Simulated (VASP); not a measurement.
Consider the following.

```
SrTe
1.0
   -0.00840     3.36179     3.36179
    3.35339     0.00000     3.35339
    3.36179     3.36179    -0.00840
Sr Te
1 1
Direct
  0.00000   0.00000   0.00000
  0.50000   0.50000   0.50000
```

Method: PBE GGA, VASP's PBE PAW potentials (set 64) (plane waves; VASP). Numerical set-up: 480 eV cut-off, 6×6×6 Γ-centred mesh, Gaussian smearing of 0.050 eV, potentials Sr_sv Te.

### Question
Predict the energy per atom (σ→0).

### Answer

| Property | Value |
|---|---|
| energy per atom (σ→0) | -4.134 eV/atom |

Total energies compare only between runs with the same potentials, cut-off and functional.

The compound is SrTe in the rock salt structure. This cell was strained or had an atom moved on purpose.
